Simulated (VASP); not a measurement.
OSZICAR of a VASP run on PbI2:

OSZICAR:
```
       N       E                     dE             d eps       ncg     rms          rms(c)
DAV:   1     0.197578136365E+03    0.19758E+03   -0.82681E+03   720   0.774E+02
DAV:   2     0.119069977653E+02   -0.18567E+03   -0.18209E+03   748   0.272E+02
DAV:   3    -0.972383767925E+01   -0.21631E+02   -0.21484E+02   704   0.105E+02
DAV:   4    -0.106957293939E+02   -0.97189E+00   -0.96992E+00   768   0.291E+01
DAV:   5    -0.107189634234E+02   -0.23234E-01   -0.23230E-01   784   0.397E+00    0.570E+00
DAV:   6    -0.105970577789E+02    0.12191E+00   -0.15734E-01   760   0.404E+00    0.359E+00
DAV:   7    -0.105889900419E+02    0.80677E-02   -0.57646E-02   692   0.131E+00    0.225E+00
DAV:   8    -0.105892437620E+02   -0.25372E-03   -0.97214E-03   716   0.855E-01    0.297E-01
DAV:   9    -0.105879709838E+02    0.12728E-02   -0.28872E-03   696   0.526E-01    0.165E-01
DAV:  10    -0.105879710089E+02   -0.25047E-07   -0.84043E-04   724   0.156E-01    0.611E-02
DAV:  11    -0.105879866813E+02   -0.15672E-04   -0.51489E-05   684   0.682E-02    0.216E-02
DAV:  12    -0.105879958031E+02   -0.91218E-05   -0.61168E-06   668   0.189E-02    0.985E-03
DAV:  13    -0.105880104107E+02   -0.14608E-04   -0.45483E-07   468   0.623E-03    0.588E-03
DAV:  14    -0.105880211389E+02   -0.10728E-04   -0.37022E-07   476   0.552E-03    0.229E-03
DAV:  15    -0.105880277275E+02   -0.65886E-05   -0.15793E-07   412   0.349E-03    0.777E-04
DAV:  16    -0.105880505583E+02   -0.22831E-04   -0.12167E-06   480   0.378E-03    0.111E-03
DAV:  17    -0.105880548378E+02   -0.42795E-05   -0.83382E-08   500   0.167E-03    0.997E-04
DAV:  18    -0.105880567613E+02   -0.19235E-05   -0.28802E-08   416   0.120E-03    0.391E-04
DAV:  19    -0.105880577903E+02   -0.10290E-05   -0.17210E-08   400   0.867E-04    0.165E-04
DAV:  20    -0.105880582105E+02   -0.42021E-06   -0.65886E-09   344   0.666E-04
   1 F= -.10588058E+02 E0= -.10590391E+02  d E =0.699701E-02  mag=     0.0000     0.0000     0.0000
```

Problem. Which electronic solver shows in the log?

Solution. It is blocked Davidson (ALGO = Normal, or the opening steps of other solvers). The INCAR had ALGO = Normal.

Problem. How was spin treated?

Solution. With non-collinear spinors: mag has three components.

Problem. Can the final energy be trusted as converged?

Solution. The calculation finished and met its thresholds. It stopped with EDIFF = 1E-6, NELM = 100 (LDA (Ceperley-Alder, Perdew-Zunger) with spin-orbit coupling, plane waves, VASP's LDA PAW potentials (set 64)).  The cell holds a wide vacuum, so values per volume refer to the whole cell.

The cell is a sheet with vacuum, built from a generated structure.
